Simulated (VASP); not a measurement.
VASP ran on this input.

### INCAR
```
SYSTEM = PbTe
PREC = Accurate
ENCUT = 400
EDIFF = 1E-6
NELM = 100
ALGO = Normal
LREAL = .FALSE.
LASPH = .TRUE.
ISMEAR = 0
SIGMA = 0.05
GGA = PE
LMAXMIX = 4
LWAVE = .FALSE.
LCHARG = .FALSE.
ISIF = 2
LSORBIT = .TRUE.
MAGMOM = 0 0 0 0 0 0
GGA_COMPAT = .FALSE.
```

### KPOINTS
```
Automatic mesh
0
Gamma
5 5 5
0 0 0
```

POSCAR:
```
PbTe
1
    0.0000000000     3.2946000000     3.2946000000
    3.2946000000     0.0000000000     3.2946000000
    3.2946000000     3.2946000000     0.0000000000
Te Pb
1 1
Direct
  0.5000000000   0.5000000000   0.5000000000
  0.0000000000   0.0000000000   0.0000000000
```

POTCAR, in this order: Te Pb_d (PBE.64 set). Program: vasp_std.

The run wrote:

**standard output**
```
 POSCAR found type information on POSCAR TePb
 POSCAR found :  2 types and       2 ions
 Reading from existing POTCAR

 -----------------------------------------------------------------------------
|                                                                             |
|     EEEEEEE  RRRRRR   RRRRRR   OOOOOOO  RRRRRR      ###     ###     ###     |
|     E        R     R  R     R  O     O  R     R     ###     ###     ###     |
|     E        R     R  R     R  O     O  R     R     ###     ###     ###     |
|     EEEEE    RRRRRR   RRRRRR   O     O  RRRRRR       #       #       #      |
|     E        R   R    R   R    O     O  R   R                               |
|     E        R    R   R    R   O     O  R    R      ###     ###     ###     |
|     EEEEEEE  R     R  R     R  OOOOOOO  R     R     ###     ###     ###     |
|                                                                             |
|     ERROR: Noncollinear calculations require that VASP is compiled          |
|     without the flag -DNGXhalf and-DNGZhalf.                                |
|     You probably tried to run a noncollinear calculation                    |
|     (LNONCOLLINEAR=T) with the executable vasp_std. Use vasp_ncl            |
|     instead!                                                                |
|                                                                             |
|       ---->  I REFUSE TO CONTINUE WITH THIS SICK JOB ... BYE!!! <----       |
|                                                                             |
 -----------------------------------------------------------------------------
```

Q: From input and log, find the fault in this run and mend it.

A: The cause: LSORBIT needs the non-collinear program vasp_ncl. VASP stops with an error: ERROR: Noncollinear calculations require that VASP is compiled without the flag -DNGXhalf and-DNGZhalf. You probably tried to run a noncollinear calculation (LNONCOLLINEAR=T) with the executable vasp_std. Use vasp_ncl instead! ----> I REFUSE TO CONTINUE WITH THIS SICK JOB ... BYE!!! <---- To mend it, run vasp_ncl.

The mended run (PBE GGA with spin-orbit coupling, plane waves, VASP's PBE PAW potentials (set 64)) converges, and its OSZICAR ends with
```
   1 F= -.80425341E+01 E0= -.80425341E+01  d E =-.473540E-15  mag=     0.0000    -0.0000     0.0000
```

The compound is PbTe in the rock salt structure. The cell was not relaxed at this level.
